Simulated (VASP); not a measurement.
A convergence study with VASP on Pt (fcc): a few settings are varied, all else stays as given below, so the limit is that of these other settings. The cell's lengths are 1 % over those of the tabulated start, so it is off equilibrium.

```yaml
crystal:
  lattice:
    - [0.00000, 1.97960, 1.97960]
    - [1.97960, 0.00000, 1.97960]
    - [1.97960, 1.97960, 0.00000]
  atoms:
    - { symbol: Pt, position: [0.00000, 0.00000, 0.00000] }
```

All values below come from PBE GGA, VASP's PBE PAW potentials (set 64) (plane waves; VASP). The last row used: LREAL = Auto, 600 eV cut-off, 14×14×14 Γ-centred mesh, first-order Methfessel-Paxton smearing of 0.10 eV, potentials Pt.

```
setting                                        E (eV/atom)  pressure (GPa)  plane waves
---------------------------------------------  -----------  --------------  -----------
ENCUT = 300, LREAL = .FALSE., PREC = Normal        -6.1088            0.65          193
ENCUT = 400, LREAL = .FALSE., PREC = Normal        -6.1045            1.36          295
ENCUT = 500, LREAL = .FALSE., PREC = Normal        -6.1048            1.35          411
ENCUT = 600, LREAL = .FALSE., PREC = Normal        -6.1050            1.42          533
ENCUT = 500, LREAL = .FALSE., PREC = Accurate      -6.1048            1.35          411
ENCUT = 600, LREAL = .FALSE., PREC = Accurate      -6.1051            1.42          533
ENCUT = 300, LREAL = Auto, PREC = Normal           -6.1102            1.27          193
ENCUT = 400, LREAL = Auto, PREC = Normal           -6.1050            1.52          295
ENCUT = 500, LREAL = Auto, PREC = Normal               [?]             [?]          411
ENCUT = 600, LREAL = Auto, PREC = Normal           -6.1057            1.47          533
ENCUT = 300, LREAL = Auto, PREC = Accurate         -6.1091            0.61          193
ENCUT = 400, LREAL = Auto, PREC = Accurate             [?]            1.35          295
ENCUT = 500, LREAL = Auto, PREC = Accurate         -6.1053            1.40          411
ENCUT = 600, LREAL = Auto, PREC = Accurate         -6.1058            1.36          533
```

Task: Complete the blanks.

Result: 
- ENCUT = 500, LREAL = Auto, PREC = Normal, E (eV/atom): -6.1055
- ENCUT = 500, LREAL = Auto, PREC = Normal, pressure (GPa): 1.43
- ENCUT = 400, LREAL = Auto, PREC = Accurate, E (eV/atom): -6.1047

Left out are rungs that failed or repeat a setting and relaxations that didn't move; long series are thinned to 24 rows.

The compound is Pt in the fcc structure. The cell was not relaxed at this level.
